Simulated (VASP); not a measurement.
OSZICAR of a VASP run on HgS (cinnabar):

### OSZICAR
```
       N       E                     dE             d eps       ncg     rms          rms(c)
DAV:   1     0.333464409872E+03    0.33346E+03   -0.22100E+04   640   0.123E+03
DAV:   2     0.454682000019E+01   -0.32892E+03   -0.32191E+03   720   0.318E+02
DAV:   3    -0.153123564283E+02   -0.19859E+02   -0.19770E+02   792   0.772E+01
DAV:   4    -0.155624543820E+02   -0.25010E+00   -0.24995E+00   704   0.907E+00
DAV:   5    -0.155672627597E+02   -0.48084E-02   -0.48080E-02   784   0.124E+00    0.158E+01
DAV:   6    -0.136886097625E+02    0.18787E+01   -0.52528E+00   840   0.206E+01    0.123E+01
DAV:   7    -0.136977228427E+02   -0.91131E-02   -0.15956E+00   760   0.575E+00    0.539E+00
DAV:   8    -0.136801158926E+02    0.17607E-01   -0.17226E-01   728   0.342E+00    0.759E-01
DAV:   9    -0.136774779945E+02    0.26379E-02   -0.25839E-02   728   0.144E+00    0.198E-01
DAV:  10    -0.136777668549E+02   -0.28886E-03   -0.15436E-03   736   0.221E-01    0.169E-01
DAV:  11    -0.136778924326E+02   -0.12558E-03   -0.60601E-04   736   0.171E-01    0.488E-02
DAV:  12    -0.136779081474E+02   -0.15715E-04   -0.10244E-04   720   0.657E-02    0.317E-02
DAV:  13    -0.136779102395E+02   -0.20921E-05   -0.54129E-06   712   0.177E-02    0.212E-02
DAV:  14    -0.136779087850E+02    0.14545E-05   -0.54577E-06   600   0.191E-02    0.769E-03
DAV:  15    -0.136779089659E+02   -0.18085E-06   -0.21437E-06   464   0.745E-03
   1 F= -.13677909E+02 E0= -.13677909E+02  d E =-.136779E+02
```

**Question.** Which electronic solver shows in the log?

**Answer.** It is blocked Davidson (ALGO = Normal, or the opening steps of other solvers). The INCAR had ALGO = Normal.

**Question.** Can the final energy be trusted as converged?

**Answer.** Self-consistency was reached. It stopped with EDIFF = 1E-6, NELM = 100, NSW = 60 and EDIFFG = -0.02 after 1 ionic step (PBE GGA, plane waves, VASP's PBE PAW potentials (set 64)). Without a dispersion term in the relaxation, distances and binding between the weakly bound layers, chains or molecules are unreliable, and so is what depends on them.

The compound is HgS in the cinnabar structure. It was relaxed first, which changed the volume by +19 %. The start is the result of an earlier pass.
